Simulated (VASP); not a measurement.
Calculation: PBE GGA, VASP's PBE PAW potentials (set 64) (plane waves; VASP).

VASP ran on this input.

### POSCAR
```
Co
1
    2.4899612125     0.0000000000     0.0000000000
   -1.2449806063     2.1563698708     0.0000000000
   -0.0000000000    -0.0000000000     4.0231393014
Co
2
Direct
  0.3333330000   0.6666670000   0.2500000000
  0.6666670000   0.3333330000   0.7500000000
```

**KPOINTS**
```
Automatic
0
Gamma
 19 19 10
```

INCAR:
```
LMAXMIX=4
LWAVE=F
ISPIN=2   ! spin-polarised
ENCUT=400   ! plane-wave cut-off (eV)
GGA_COMPAT=F
PREC=Accurate
GGA=PE   ! PBE
EDIFF=1E-7   ! SCF stop (eV)
LCHARG=T
ISMEAR=-5   ! tetrahedra, Bloechl
LREAL=F   ! projection in real space or not
LASPH=T   ! aspherical one-centre terms
LORBIT=10
SYSTEM=Co
ALGO=Normal   ! blocked Davidson
NELM=100
```

POTCAR, in this order: Co (PBE.64 set). Program: vasp_std. The INCAR's line for the spin-polarised start is left out here.

What VASP printed:

File OUTCAR:
```
 ion  position               nearest neighbor table
   1  0.333  0.667  0.250-   2 2.47   2 2.47   2 2.47   2 2.47   2 2.47   2 2.47
   2  0.667  0.333  0.750-   1 2.47   1 2.47   1 2.47   1 2.47   1 2.47   1 2.47
  LATTYP: Found a hexagonal cell.
 ALAT       =     2.4899612125
 C/A-ratio  =     1.6157437639
 Subroutine PRICEL returns:
 Original cell was already a primitive cell.
 Subroutine GETGRP returns: Found 24 space group operations
The static configuration has the point symmetry D_3d.
 The point group associated with its full space group is D_6h.
The dynamic configuration has the point symmetry D_3d.
The overall configuration has the point symmetry D_3d.
 Subroutine INISYM returns: Found 24 space group operations
 Subroutine IBZKPT returns following result:
 Found    240 irreducible k-points:

 Following reciprocal coordinates:
            Coordinates               Weight
  0.000000  0.000000  0.000000      1.000000
  0.052632 -0.000000  0.000000      6.000000
  0.105263 -0.000000  0.000000      6.000000
  0.157895  0.000000  0.000000      6.000000
  0.210526  0.000000  0.000000      6.000000
  0.263158  0.000000  0.000000      6.000000
...
```

**OSZICAR**
```
       N       E                     dE             d eps       ncg     rms          rms(c)
DAV:   1     0.694813285472E+02    0.69481E+02   -0.70302E+03 14792   0.131E+03
DAV:   2    -0.143428164952E+02   -0.83824E+02   -0.77385E+02 14435   0.238E+02
DAV:   3    -0.161644622596E+02   -0.18216E+01   -0.17799E+01 17284   0.489E+01
DAV:   4    -0.161942543268E+02   -0.29792E-01   -0.29774E-01 20981   0.470E+00
DAV:   5    -0.161944242231E+02   -0.16990E-03   -0.16967E-03 17538   0.354E-01    0.148E+01
DAV:   6    -0.145017155021E+02    0.16927E+01   -0.13595E+01 15485   0.750E+01    0.720E+00
DAV:   7    -0.141036267470E+02    0.39809E+00   -0.18766E+00 16038   0.269E+01    0.380E+00
DAV:   8    -0.140876770959E+02    0.15950E-01   -0.21155E-02 19548   0.164E+00    0.188E+00
DAV:   9    -0.140727961185E+02    0.14881E-01   -0.53027E-03 21384   0.128E+00    0.590E-01
DAV:  10    -0.140726146302E+02    0.18149E-03   -0.17708E-03 19514   0.609E-01    0.805E-02
DAV:  11    -0.140725133715E+02    0.10126E-03   -0.44671E-05 17498   0.810E-02    0.269E-02
DAV:  12    -0.140725127439E+02    0.62757E-06   -0.49542E-06 16385   0.260E-02    0.151E-02
DAV:  13    -0.140724997054E+02    0.13038E-04   -0.23025E-06 20330   0.231E-02    0.952E-03
DAV:  14    -0.140725043046E+02   -0.45991E-05   -0.39323E-07 16241   0.702E-03    0.216E-03
DAV:  15    -0.140725063867E+02   -0.20821E-05   -0.32071E-08  8152   0.318E-03    0.150E-03
DAV:  16    -0.140725057978E+02    0.58887E-06   -0.73202E-09  7893   0.157E-03    0.483E-04
DAV:  17    -0.140725054586E+02    0.33916E-06   -0.16759E-09  7809   0.471E-04    0.384E-05
DAV:  18    -0.140725054406E+02    0.18062E-07   -0.52513E-10  7725   0.251E-04
   1 F= -.14072505E+02 E0= -.14072505E+02  d E =0.000000E+00  mag=     3.1780
```

**OUTCAR**
```
------------------------ aborting loop because EDIFF is reached ----------------------------------------
  FORCE on cell =-STRESS in cart. coord.  units (eV):
  Direction    XX          YY          ZZ          XY          YZ          ZX
  --------------------------------------------------------------------------------------
  Total       -0.0404144     -0.0404144     -0.0729852      0.0000000     -0.0000000      0.0000000
  in kB       -2.9975476     -2.9975481     -5.4133322      0.0000000     -0.0000000      0.0000000
  external PRESSURE =      -3.8028093 kB  Pullay stress =       0.0000000 kB
  volume of cell :       21.60
      direct lattice vectors                 reciprocal lattice vectors
     2.489961212  0.000000000  0.000000000     0.401612682  0.231871168  0.000000000
    -1.244980606  2.156369871  0.000000000     0.000000000  0.463742335  0.000000000
     0.000000000  0.000000000  4.023139301     0.000000000  0.000000000  0.248562112
 POSITION                                       TOTAL-FORCE (eV/Angst)
 -----------------------------------------------------------------------------------
     -0.00000      1.43758      1.00578         0.000000     -0.000000      0.000000
      1.24498      0.71879      3.01735        -0.000000      0.000000      0.000000
 -----------------------------------------------------------------------------------
    total drift:                                0.000011      0.000020     -0.000029
  FREE ENERGIE OF THE ION-ELECTRON SYSTEM (eV)
  ---------------------------------------------------
  free  energy   TOTEN  =       -14.0725054406 eV

  energy  without entropy=      -14.0725054406  energy(sigma->0) =      -14.07250544

 total charge

# of ion       s       p       d       tot
------------------------------------------
    1        0.490   0.525   7.264   8.279
    2        0.490   0.525   7.264   8.279
--------------------------------------------------
tot          0.981   1.050  14.527  16.558

 magnetization (x)

# of ion       s       p       d       tot
------------------------------------------
    1       -0.016  -0.056   1.681   1.609
    2       -0.016  -0.056   1.681   1.609
--------------------------------------------------
tot         -0.031  -0.113   3.363   3.219
```
(Selected blocks of OUTCAR.)

The run has a spin-polarised start. For a metal the tetrahedron method with Blöchl corrections gives inexact stress and forces.

The structure comes from a computed database's Co entry (P6_3/mmc); how it stands against other phases isn't given here. It was relaxed first.
